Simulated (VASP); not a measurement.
Calculation: PBEsol GGA, VASP's PBE PAW potentials (set 64) (plane waves; VASP 6.6.1).

VASP input:

KPOINTS:
```
Automatic mesh
0
Gamma
  10 10 10
0 0 0
```

**POSCAR**
```
SnP
1.0
  0.0000000000   2.7593368809   2.7593368809
  2.8697103561   0.0000000000   2.7593368809
  2.8697103561   2.7593368809   0.0000000000
Sn P
1 1
direct
  0.5000000000   0.5000000000   0.5000000000
  0.0000000000   0.0000000000   0.0000000000
```

INCAR:
```
ALGO  =  Normal
EDIFF  =  1E-7
EDIFFG  =  -0.01
ENCUT  =  480
GGA  =  PS
IBRION  =  2
ISIF  =  2
ISMEAR  =  1
LASPH  =  .True.
LCHARG  =  .False.
LMAXMIX  =  4
LREAL  =  .False.
LWAVE  =  .False.
NELM  =  100
NSW  =  30
PREC  =  Accurate
SIGMA  =  0.1
SYSTEM  =  SnP
```

POTCAR, in this order: Sn_d P (PBE.64 set). Program: vasp_std.

The run wrote:

**OUTCAR**
```
 ion  position               nearest neighbor table
   1  0.500  0.500  0.500-   2 2.76   2 2.76   2 2.76   2 2.76   2 2.87   2 2.87
   2  0.000  0.000  0.000-   1 2.76   1 2.76   1 2.76   1 2.76   1 2.87   1 2.87
  LATTYP: Found a body centered tetragonal cell.
 ALAT       =     3.9022916401
 C/A-ratio  =     1.4707821048
 Subroutine PRICEL returns:
 Original cell was already a primitive cell.
 Subroutine GETGRP returns: Found 16 space group operations
The static configuration has the point symmetry D_4h.
The dynamic configuration has the point symmetry D_4h.
 Subroutine INISYM returns: Found 16 space group operations
 Subroutine IBZKPT returns following result:
 Found    102 irreducible k-points:

 Following reciprocal coordinates:
            Coordinates               Weight
  0.000000  0.000000  0.000000      1.000000
  0.100000  0.000000  0.000000      8.000000
  0.200000  0.000000  0.000000      8.000000
  0.300000  0.000000  0.000000      8.000000
  0.400000 -0.000000 -0.000000      8.000000
  0.500000  0.000000  0.000000      4.000000
  0.100000  0.100000  0.000000      4.000000
  0.200000  0.100000  0.000000     16.000000
  0.300000  0.100000  0.000000     16.000000
  0.400000  0.100000  0.000000     16.000000
  0.500000  0.100000 -0.000000     16.000000
 -0.400000  0.100000  0.000000     16.000000
 -0.300000  0.100000  0.000000     16.000000
 -0.200000  0.100000  0.000000     16.000000
 -0.100000  0.100000 -0.000000      8.000000
  0.200000  0.200000  0.000000      4.000000
  0.300000  0.200000  0.000000     16.000000
  0.400000  0.200000  0.000000     16.000000
  0.500000  0.200000  0.000000     16.000000
 -0.400000  0.200000 -0.000000     16.000000
 -0.300000  0.200000  0.000000     16.000000
 -0.200000  0.200000 -0.000000      8.000000
  0.300000  0.300000  0.000000      4.000000
...
```

File OSZICAR:
```
       N       E                     dE             d eps       ncg     rms          rms(c)
DAV:   1     0.104817712221E+03    0.10482E+03   -0.93166E+03  2677   0.180E+03
DAV:   2    -0.188160166506E+01   -0.10670E+03   -0.10403E+03  2777   0.372E+02
DAV:   3    -0.100873116887E+02   -0.82057E+01   -0.80414E+01  3377   0.922E+01
DAV:   4    -0.102794964446E+02   -0.19218E+00   -0.19165E+00  3085   0.152E+01
DAV:   5    -0.102846999518E+02   -0.52035E-02   -0.52032E-02  3462   0.255E+00    0.365E+00
DAV:   6    -0.101114264216E+02    0.17327E+00   -0.40427E-01  3631   0.706E+00    0.221E+00
DAV:   7    -0.101011887519E+02    0.10238E-01   -0.76124E-02  3415   0.226E+00    0.904E-01
DAV:   8    -0.100996854556E+02    0.15033E-02   -0.76030E-03  3172   0.101E+00    0.970E-02
DAV:   9    -0.100995580695E+02    0.12739E-03   -0.93512E-04  3592   0.370E-01    0.633E-02
DAV:  10    -0.100995677188E+02   -0.96493E-05   -0.73316E-05  3085   0.707E-02    0.210E-02
DAV:  11    -0.100995684191E+02   -0.70032E-06   -0.12915E-05  3566   0.406E-02    0.627E-03
DAV:  12    -0.100995683811E+02    0.38006E-07   -0.99824E-07  3277   0.115E-02
   1 F= -.10099568E+02 E0= -.10099317E+02  d E =-.100996E+02
```

### OUTCAR
```
------------------------ aborting loop because EDIFF is reached ----------------------------------------
  FORCE on cell =-STRESS in cart. coord.  units (eV):
  Direction    XX          YY          ZZ          XY          YZ          ZX
  --------------------------------------------------------------------------------------
  Total       -1.6334809     -0.3342970     -0.3342970      0.0000000      0.0000000     -0.0000000
  in kB      -59.8890103    -12.2564722    -12.2564722      0.0000000      0.0000000     -0.0000000
  external PRESSURE =     -28.1339849 kB  Pullay stress =       0.0000000 kB
  volume of cell :       43.70
      direct lattice vectors                 reciprocal lattice vectors
     0.000000000  2.759336881  2.759336881    -0.174233612  0.181202956  0.181202956
     2.869710356  0.000000000  2.759336881     0.174233612 -0.181202956  0.181202956
     2.869710356  2.759336881  0.000000000     0.174233612  0.181202956 -0.181202956
  FREE ENERGIE OF THE ION-ELECTRON SYSTEM (eV)
  ---------------------------------------------------
  free  energy   TOTEN  =       -10.0995683811 eV

  energy  without entropy=      -10.0988144464  energy(sigma->0) =      -10.09931707

 reached required accuracy - stopping structural energy minimisation
```
(Selected blocks of OUTCAR.)

OUTCAR:
```
 val. band max:        7.8527112278   @ k =  -0.3000   0.3000   0.2000

 cond. band min:       7.8837929495   @ k =   0.3000  -0.3000   0.1000


 Fermi energy:         7.8714955801

 k-point     1 :       0.0000    0.0000    0.0000
  band No.  band energies     occupation
      1     -13.7388      2.00000
      2     -13.7298      2.00000
      3     -13.7263      2.00000
      4     -13.7263      2.00000
      5     -13.7258      2.00000
      6      -5.3073      2.00000
      7       5.8167      2.00000
      8       6.3233      2.00000
      9       6.3233      2.00000
     10       6.8070      2.00000
     11      12.8179      0.00000
     12      13.2542      0.00000
     13      13.5980      0.00000

 k-point     2 :       0.1000    0.0000    0.0000
  band No.  band energies     occupation
      1     -13.7393      2.00000
      2     -13.7313      2.00000
      3     -13.7258      2.00000
      4     -13.7239      2.00000
      5     -13.7232      2.00000
      6      -5.1781      2.00000
      7       4.5185      2.00000
      8       6.3520      2.00000
      9       6.6418      2.00000
     10       7.5339      2.00002
     11      11.9909      0.00000
     12      12.7623      0.00000
     13      12.9618      0.00000

 k-point     3 :       0.2000    0.0000    0.0000
  band No.  band energies     occupation
      1     -13.7421      2.00000
      2     -13.7360      2.00000
      3     -13.7248      2.00000
      4     -13.7170      2.00000
      5     -13.7150      2.00000
      6      -4.7949      2.00000
      7       2.8780      2.00000
      8       6.4482      2.00000
      9       6.6499      2.00000
     10       8.3882     -0.00000
     11      10.8285      0.00000
     12      11.6072      0.00000
     13      11.8267      0.00000

 k-point     4 :       0.3000    0.0000    0.0000
  band No.  band energies     occupation
      1     -13.7464      2.00000
      2     -13.7419      2.00000
      3     -13.7237      2.00000
...
```

Unless said otherwise, spin-orbit coupling is left out, though it shifts the bands of the heavy elements here.

The structure comes from a computed database's SnP entry (Fm-3m); how it stands against other phases isn't given here. This cell was strained or had an atom moved on purpose. The electron count is odd and the run is not spin-polarised, which forces a metal.
